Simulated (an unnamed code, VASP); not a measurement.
# MoS2 (2H-MoS2 bilayer, 2H (AA')): VASP beside the unnamed code

One calculation is typed for both programs; each brings its own data sets. How far apart do they land? Of the first pair: The structure shown is the start of the unnamed-code relaxation below; VASP solves that cell, so the two are compared at the walk's first step.

Program: the unnamed code. Level of theory: plane waves, with VASP 6.6.1 beside it; PBE with D3(BJ). Results are calculated unless marked as measured.

## 1. Set-up

The cell holds 6 atoms: 4 S and 2 Mo. Its edges and angles: a = 3.180 Å, b = 3.180 Å, c = 50.025 Å, α = 90.0°, β = 90.0°, γ = 120.0°. Vacuum lies along c.

## 2. The unnamed code: relaxation, PBE with D3(BJ)

The unnamed code runs on its default PAW (the set named soft_2) files.

The two programs are compared at the cell with which this relaxation starts, whose forces are those of its first step.

Contents of input.yaml:

```yaml
crystal:
  lattice:
    - [3.18, 0.0, 0.0]
    - [-1.59, 2.753960784, 0.0]
    - [0.0, 0.0, 50.0251954735]
  atoms:
    - { symbol: S, position: [0.3333333333, 0.6666666667, 0.4047960195] }
    - { symbol: Mo, position: [0.0, 0.0, 0.4374055646] }
    - { symbol: S, position: [0.3333333333, 0.6666666667, 0.4700151097] }
    - { symbol: S, position: [0.0, 0.0, 0.5299848903] }
    - { symbol: Mo, position: [0.3333333333, 0.6666666667, 0.5625944354] }
    - { symbol: S, position: [0.0, 0.0, 0.5952039805] }
  periodic: [true, true, false]
kpoints:
  mp_grid: { grid: [12, 12, 1] }
hamiltonian:
  xc: pbe
  dispersion: d3bj
scf:
  occupations: { method: fermi_dirac, width: 0.05 }
  convergence: { dr2_threshold: 1.0e-09 }
relax:
  f_tol: 0.004
  max_steps: 90
  cell: {}
output:
  write_potential: true
  write_density: true
  volumetric_format: npy
```

Run with:

```sh
$ dft run input.yaml --threads 2 --pin off --max-ram 3072MiB --backend cpu --events-out ev --progress --plain --runs-dir out
```

Numbers of over 12 decimals in the logs are rounded to 6 here.

Output:

```text
Warning: relax.cell: scf.convergence.dr2_threshold = 1e-9 eV is looser than the 1.57383960415e-10 eV advised for a relaxation that steers and ends on the stress (1e-10 eV for each atom of the cell: 6, times the square of relax.cell.stress_2d_tol = 0.05 N/m over 19.5 Å (the atoms' height at the walk's start and 5 Å past either face), 2.561e-2 GPa, over a crystal's default 0.05). What an SCF threshold leaves in a stress goes as its square root, and in the free energy as the threshold itself, and one threshold admits the most on a small cell: [figures from the program's tests cut] Set scf.convergence.dr2_threshold to 1.57383960415e-10 eV or tighter. [rest of the remark cut]
Engine: dft, x86_64-unknown-linux-gnu
Pseudopotentials: kind: paw
Pseudopotential: S, paw, valence charge 6, recommended cutoff 420 eV (normal), S.paw
Pseudopotential: Mo, paw, valence charge 14, recommended cutoff 420 eV (normal), Mo.paw
Functional definition: PBE
  parameter kappa = 0.804
  parameter beta = 0.066725
  exchange = pbe_x(kappa = kappa, mu = beta*pi^2/3)
  correlation = pbe_c(beta = beta)
Crystal: 6 atoms, lattice volume = 438.100 Å³
Basis set: ecut = 420 eV, 8603 PW (Γ), exchange–correlation on 48×48×720 points (8 copies of the dense FFT grid, shifted against one another)
Bands: 32, of which v1, the nominal top of the filled ones, is band 26 counted from 1 (25 counted from 0)
Symmetry: 12 space group operations
Space group: P-3m1 (ITA 164), of the structure as read, at distance tolerance 7.6e-5 Å
k-points: 19 of 144
Non-local potential: S, projectors of the file, l = 0: 2, l = 1: 2, l = 2: 2
Non-local potential: Mo, projectors of the file, l = 0: 3, l = 1: 2, l = 2: 2, l = 3: 1
PAW form: soft (Blöchl's): semilocal exchange-correlation on the pseudo side does not see the compensation charge
PAW one-centre angular grid: S, 110 points (default); XC on 64 Gauss nodes
PAW one-centre angular grid: Mo, 590 points (default); XC on 64 Gauss nodes
Initial density: superposition of atomic densities (neutral atoms: chi_scale 0, normalization atom), corrected by the library's trained network
Initial wavefunctions: pseudopotential atomic-orbital guess
Functional: x = pbe(κ = 0.804, μ = 0.219515), c = pbe(β = 0.066725)
SCF iter   1: F=—  HF=-13527.582015 eV  |F-HF|=—  |Δ(HF+E_count)|=         —  Δρ=2.92e-3  dr2=1.07e-1  ethr=1.77e-3  ⟨swp⟩=15.5  Hψ=4788  notcnv=0
preconditioner: auto → Resta (q_TF=auto, 1.913 Å⁻¹)  ε∞=3.0  [insulator: Δε(μ)=1.252 eV  Ē_g=7.455 eV  σ=0.050 eV  W_gap=1.00  n_scr=30 (ndim 8)  ℏωp=10.6 eV  f_vac=0.734  D(μ)=0.00/eV (n_scr^D=0)  ε∞_Penn≈3.0  vacuum switching on, ρ_ref=4.0e-3 e/Å³]
SCF iter   2: F=—  HF=-13527.599012 eV  |F-HF|=—  |Δ(HF+E_count)|=   1.70e-2  Δρ=2.50e-3  dr2=1.76e-1  ethr=2.07e-4  ⟨swp⟩=4.4  Hψ=1394  notcnv=0  defer=3
SCF iter   3: F=—  HF=-13527.585054 eV  |F-HF|=—  |Δ(HF+E_count)|=   1.40e-2  Δρ=1.40e-3  dr2=2.22e-3  ethr=2.07e-4  ⟨swp⟩=2.8  Hψ=987  notcnv=0  defer=3
SCF iter   4: F=—  HF=-13527.590389 eV  |F-HF|=—  |Δ(HF+E_count)|=   5.33e-3  Δρ=4.81e-4  dr2=2.82e-3  ethr=4.27e-6  ⟨swp⟩=3.2  Hψ=1427  notcnv=0  defer=3
SCF iter   5: F=—  HF=-13527.590050 eV  |F-HF|=—  |Δ(HF+E_count)|=   3.39e-4  Δρ=1.30e-4  dr2=2.30e-4  ethr=4.27e-6  ⟨swp⟩=2.9  Hψ=966  notcnv=0  defer=3
SCF iter   6: F=—  HF=-13527.590038 eV  |F-HF|=—  |Δ(HF+E_count)|=   1.25e-5  Δρ=5.35e-5  dr2=1.71e-5  ethr=4.42e-7  ⟨swp⟩=3.2  Hψ=1272  notcnv=0  defer=3
SCF iter   7: F=—  HF=-13527.590047 eV  |F-HF|=—  |Δ(HF+E_count)|=   9.67e-6  Δρ=1.50e-5  dr2=3.19e-6  ethr=3.29e-8  ⟨swp⟩=3.2  Hψ=1342  notcnv=0  defer=3
SCF iter   8: F=—  HF=-13527.589912 eV  |F-HF|=—  |Δ(HF+E_count)|=   1.36e-4  Δρ=6.89e-6  dr2=6.04e-7  ethr=6.13e-9  ⟨swp⟩=2.8  Hψ=1224  notcnv=0  defer=3
SCF iter   9: F=—  HF=-13527.589912 eV  |F-HF|=—  |Δ(HF+E_count)|=   6.89e-8  Δρ=1.77e-6  dr2=3.89e-8  ethr=1.16e-9  ⟨swp⟩=2.6  Hψ=1153  notcnv=0  defer=3
SCF iter  10: F=-13527.589912 eV  HF=-13527.589912 eV  |F-HF|=1.82e-10  |Δ(HF+E_count)|=   1.87e-9  Δρ=2.46e-7  dr2=4.59e-10  ethr=1.92e-12  ⟨swp⟩=11.4  Hψ=6070  notcnv=0
SCF 1 converged in 10 iterations: F = -13527.589912 eV  dr2 = 4.59e-10
  greatest PAW one-centre occupation: 0.998 electrons in one spin orbital (limit 2), on the Mo atom at site 4 (counted from 0), in its partial waves of l = 0
[...]
SCF iter   7: F=—  HF=-13527.799911 eV  |F-HF|=—  |Δ(HF+E_count)|=   4.83e-6  Δρ=1.63e-5  dr2=2.89e-6  ethr=1.97e-8  ⟨swp⟩=2.9  Hψ=1246  notcnv=0
SCF iter   8: F=—  HF=-13527.799775 eV  |F-HF|=—  |Δ(HF+E_count)|=   1.36e-4  Δρ=5.23e-6  dr2=2.56e-7  ethr=5.55e-9  ⟨swp⟩=3.5  Hψ=1374  notcnv=0
SCF iter   9: F=—  HF=-13527.799775 eV  |F-HF|=—  |Δ(HF+E_count)|=   4.67e-8  Δρ=1.00e-6  dr2=1.28e-8  ethr=4.92e-10  ⟨swp⟩=3.1  Hψ=1187  notcnv=0
SCF iter  10: F=-13527.799775 eV  HF=-13527.799775 eV  |F-HF|=2.51e-10  |Δ(HF+E_count)|=   1.22e-9  Δρ=1.15e-7  dr2=8.27e-11  ethr=1.92e-12  ⟨swp⟩=11.3  Hψ=6190  notcnv=0
SCF 5 converged in 10 iterations: F = -13527.799775 eV  dr2 = 8.27e-11
relax step   5: F+E_penalty+E_count = -13527.79977476 eV  Δ(F+E_penalty+E_count) = -1.219e-3 eV  max|allowed force component| = 5.765e-3 eV/Å  Δτ_max = 0.0306 Å  P = +0.011 N/m  Ω = 430.291 Å³  energy of the carried Pulay correction = +2.002e-4 eV  fix = [c, alpha, beta]  reactions: c +0.000 N/m  (10 SCF iters, accepted)
[...]
relax step   6: F+E_penalty+E_count = -13527.79981016 eV  Δ(F+E_penalty+E_count) = -3.541e-5 eV  max|allowed force component| = 6.494e-4 eV/Å  Δτ_max = 0.0055 Å  P = -0.011 N/m  Ω = 430.358 Å³  energy of the carried Pulay correction = +1.984e-4 eV  fix = [c, alpha, beta]  reactions: c -0.000 N/m  (9 SCF iters, accepted)
[...]
relax step   7: F+E_penalty+E_count = -13527.79959944 eV  Δ(F+E_penalty+E_count) = +2.107e-4 eV  max|allowed force component| = 6.421e-4 eV/Å  Δτ_max = 0.0000 Å  P = -0.009 N/m  Ω = 430.358 Å³  fix = [c, alpha, beta]  reactions: c -0.000 N/m  stress off target by 8.79e-3 N/m on what of the cell is left free  SCF on the basis re-selected at this cell (its energy is not comparable with the rows above)  (5 SCF iters)
basis re-selected at this cell: Δ(F+E_penalty+E_count) = +2.107e-4 eV, ΔP = +0.002 N/m vs the last step (what re-selecting the basis moved, of the pressure what is left beyond the Pulay correction that the steps carried, after the strain that the cell walked since its last selection, with what the two solves' SCF thresholds leave and, on support functions, any second-order correction that the steps lacked; it is no m [...]
SCF converged after 5 iterations
Free energy (F): -13527.799599 eV
Harris-Foulkes:  -13527.799599 eV  (|F-HF|=6.55e-11)
Internal energy: -13527.799599 eV  (E = F + TS)
E sigma→0 (E₀):  -13527.799599 eV
Entropy (-TS):   -0.000000 eV (-0.000 meV/atom)
Fermi energy:    -4.866124 eV
--- Per-component energies (eV) ---
  E_band       = -1152.435197
  E_kinetic    = 1313.414302
  E_local      = -252719.191454  (includes V_loc(G=0)·N_el)
  E_nonlocal   = 398.408863
  E_hartree    = 125486.220425
  E_xc         = -757.544903
  E_vxc        = -810.724246  (∫ρ·V_xc dr)
  E_paw        = -8803.142494  (= ΣΔE_a)
  E_vpaw       = -306.785224  (= ΣTr[D̂ρ^β])
  E_aug_tail   = 0.000080  (compensation charges beyond the density's cutoff)
  E_ewald      = 121556.287589
  E_disp       = -2.252007  (pairwise vdW)
  E_smearing   = -0.000000  (= −TS)
  E_closure    = -0.000000  (closes the sum)
  Σ components = -13527.799599   (vs F -13527.799599, Δ=0.00e0)
--- Forces (eV/Å), atoms counted from 1 ---
  atom   1  S     -0.00000000     0.00000000     0.00007716
  atom   2  Mo    -0.00000000     0.00000000     0.00064214
  atom   3  S     -0.00000000     0.00000000    -0.00013667
  atom   4  S      0.00000000    -0.00000000     0.00013667
  atom   5  Mo     0.00000000    -0.00000000    -0.00064214
  atom   6  S      0.00000000    -0.00000000    -0.00007716
  max |Σ_I F_I| component: 8.10e-18 eV/Å
--- 2D stress c σ (N/m, compression-positive) ---
       -0.008789       0.000000       0.000000
       -0.000000      -0.008789      -0.000000
        0.000000      -0.000000      -0.000000
  P = ½ c Tr σ = -0.0088 N/m
--- Band table (eV; the first three rows and the last of 19) ---
  k-point 0: bands = [... 22 lower, -7.3622, -7.2075, -6.1876, -5.4246, -3.1043, -3.1043, -3.0807, -3.0807, ... 2 higher]
  k-point 1: bands = [... 22 lower, -7.2349, -6.8492, -6.2020, -5.5768, -3.2223, -3.2083, -3.1302, -3.0772, ... 2 higher]
  k-point 2: bands = [... 22 lower, -7.2089, -6.7955, -6.3404, -6.0678, -3.6765, -3.4503, -3.3217, -3.3089, ... 2 higher]
  k-point 18: bands = [... 22 lower, -8.0704, -8.0704, -5.9822, -5.8824, -4.1397, -4.1397, -3.2104, -2.6210, ... 2 higher]
  the weakly bound empty levels are not read free of the cell's end (no_gap_told)
--- Relaxed structure (6 steps of the walk, 6 accepted, 1 SCFs on fresh bases) ---
  F+E_penalty+E_count = -13527.79959944 eV   max|allowed force component| = 6.421e-4 eV/Å   (the final SCF, on the basis selected at the relaxed cell)
  cell:  # Å, volume = 430.3580 Å³
    - [3.151775, 0.0, 0]
    - [-1.575888, 2.729517, 0]
    - [0, 0, 50.0251954735]
  atoms:
    - { symbol: S, position: [0.333333, 0.666667, 0.408098] }
    - { symbol: Mo, position: [9.251858539620023e-18, -5.08852219630634e-17, 0.439434] }
    - { symbol: S, position: [0.333333, 0.666667, 0.470739] }
    - { symbol: S, position: [9.251858539620026e-18, -5.0885221963063393e-17, 0.529261] }
    - { symbol: Mo, position: [0.333333, 0.666667, 0.560566] }
    - { symbol: S, position: [9.251858539620026e-18, -5.0885221963063393e-17, 0.591902] }
```

It took 3.7 min on 2 threads of Intel Xeon at 2.50GHz (Skylake/Cascade Lake), shared host; peak memory 0.77 GiB.

## 3. VASP: single point, PBE with D3(BJ), start cell, pair 1

The same cell, functional, mesh and smearing now go to VASP, with its own data sets.

Lines of VASP's logs that name or quote its potential files are left out.

Contents of INCAR:

```
SYSTEM = MoS2
PREC = Accurate
ENCUT = 400
EDIFF = 1E-06
NELM = 120
ISMEAR = -1
SIGMA = 0.05
LREAL = .FALSE.
ALGO = Normal
GGA = PE
IVDW = 12
NBANDS = 32
LASPH = .TRUE.
LORBIT = 11
LWAVE = .FALSE.
LCHARG = .FALSE.
ISIF = 2
LDIPOL = .TRUE.
IDIPOL = 3
DIPOL = 0.5 0.5 0.5
LVHAR = .TRUE.
GGA_COMPAT = .FALSE.
EFERMI = MIDGAP
NELMDL = -8
KPAR = 2
```

Contents of POSCAR:

```
MoS2
1.0
    3.1800000000      0.0000000000      0.0000000000
   -1.5900000000      2.7539610000      0.0000000000
    0.0000000000      0.0000000000     50.0251950000
S Mo
4 2
Direct
    0.3333333333      0.6666666666      0.4047960333
    0.3333333333      0.6666666666      0.4700151194
    0.9999999999      1.0000000000      0.5299849006
    0.9999999999      1.0000000000      0.5952039867
    0.9999999999      1.0000000000      0.4374055713
    0.3333333333      0.6666666666      0.5625944487
```

Contents of KPOINTS:

```
Automatic mesh
0
Gamma
12 12 1
0 0 0
```

The projector-augmented-wave data sets are S and Mo_sv (PBE family, release 64).

Run with:

```sh
$ mpirun -np 2 vasp_std
```

Output:

```text
[banner, memory and clock lines left out]
running    2 mpi-ranks, on    1 nodes
 distrk:  each k-point on    1 cores,    2 groups
 distr:  one band on    1 cores,    1 groups

 POSCAR found type information on POSCAR S Mo
 POSCAR found :  2 types and       6 ions
 LDA part: xc-table for (Slater+PW92), standard interpolation
|                                                                             |
|           W    W    AA    RRRRR   N    N  II  N    N   GGGG   !!!           |
|           W    W   A  A   R    R  NN   N  II  NN   N  G    G  !!!           |
|           W    W  A    A  R    R  N N  N  II  N N  N  G       !!!           |
|           W WW W  AAAAAA  RRRRR   N  N N  II  N  N N  G  GGG   !            |
|           WW  WW  A    A  R   R   N   NN  II  N   NN  G    G                |
|           W    W  A    A  R    R  N    N  II  N    N   GGGG   !!!           |
|                                                                             |
|     One of the lattice vectors is very long (>50 A), but AMIN is rather     |
|     large. This can spoil convergence since charge sloshing might occur     |
|     along the long lattice vector. If problems with convergence are         |
|     observed, try to decrease AMIN to a smaller value (e.g. 0.01).          |
|     Note: This warning only applies if the self-consistency cycle is        |
|     used.                                                                   |
|                                                                             |

 POSCAR, INCAR and KPOINTS ok, starting setup
 FFT: planning ... GRIDC
 FFT: planning ... GRID_SOFT
 FFT: planning ... GRID
 WAVECAR not read
 entering main loop
       N       E                     dE             d eps       ncg     rms          rms(c)
DAV:   1     0.393596060415E+03    0.39360E+03   -0.22957E+04  1608   0.103E+03
DAV:   2    -0.767249890893E+01   -0.40127E+03   -0.39387E+03  1664   0.270E+02
DAV:   3    -0.456636898246E+02   -0.37991E+02   -0.37687E+02  1520   0.790E+01
DAV:   4    -0.466082685593E+02   -0.94458E+00   -0.93653E+00  1504   0.134E+01
DAV:   5    -0.466434764311E+02   -0.35208E-01   -0.35151E-01  1616   0.237E+00
DAV:   6    -0.466445533197E+02   -0.10769E-02   -0.10761E-02  1568   0.417E-01
DAV:   7    -0.466446040604E+02   -0.50741E-04   -0.50733E-04  1688   0.780E-02
DAV:   8    -0.466446052128E+02   -0.11523E-05   -0.11517E-05  1296   0.101E-02    0.301E+01
DAV:   9    -0.446165029465E+02    0.20281E+01   -0.24262E+01  1312   0.258E+01    0.130E+01
DAV:  10    -0.441368033844E+02    0.47970E+00   -0.15201E+01  1376   0.191E+01    0.793E+00
DAV:  11    -0.434974174103E+02    0.63939E+00   -0.26168E+00  1440   0.866E+00    0.305E+00
DAV:  12    -0.435256981137E+02   -0.28281E-01   -0.27010E-01  1632   0.248E+00    0.172E+00
DAV:  13    -0.434977752952E+02    0.27923E-01   -0.14820E-01  1392   0.206E+00    0.371E-01
DAV:  14    -0.434974018848E+02    0.37341E-03   -0.68716E-03  1512   0.437E-01    0.271E-01
[...]
DAV:  22    -0.434970857081E+02   -0.34060E-04   -0.16480E-06  1032   0.545E-03    0.385E-03
DAV:  23    -0.434971191019E+02   -0.33394E-04   -0.59106E-07   960   0.229E-03    0.278E-03
DAV:  24    -0.434971273883E+02   -0.82865E-05   -0.16495E-07   864   0.158E-03    0.129E-03
DAV:  25    -0.434971364263E+02   -0.90380E-05   -0.27387E-07   904   0.164E-03    0.816E-04
DAV:  26    -0.434971400996E+02   -0.36733E-05   -0.10275E-07   808   0.926E-04    0.647E-04
DAV:  27    -0.434971411758E+02   -0.10762E-05   -0.21424E-08   752   0.408E-04    0.262E-04
DAV:  28    -0.434971426530E+02   -0.14772E-05   -0.57109E-08   776   0.470E-04    0.132E-04
DAV:  29    -0.434971429254E+02   -0.27248E-06   -0.83098E-09   728   0.252E-04
   1 F= -.45654112E+02 E0= -.45654112E+02  d E =-.182729E-06
```

(Continued in part 2 of 2.)

[Lines on the potential files, build, host, timing and source positions are cut from VASP's logs without a mark.]

[Logs are printed without paths, hosts, clocks, repeated set-up lines and the standing remarks that a program may print on its own settings, such as how far it seeks lower states.]

[Hosts, paths, dates, database ids (printed as entryN), source tags and the programs' standing remarks are cut or masked in the printed files.]

[VASP runs that did not converge can be left out without a line of their own.]
